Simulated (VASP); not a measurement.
All values below come from r2SCAN meta-GGA, VASP's PBE PAW potentials (set 64) (plane waves; VASP 6.6.1). Each cell was relaxed at this level, without spin-orbit coupling.

Problem. Which of these comes out without a gap?
A. AlSb, F-43m (216)
B. AlAs, F-43m (216)
C. ZrN, Fm-3m (225)
D. CsI, Pm-3m (221)

Solution. C, ZrN, Fm-3m (225). The others have gaps of 1.80 eV (AlAs, F-43m (216)), 1.49 eV (AlSb, F-43m (216)), 4.49 eV (CsI, Pm-3m (221)).
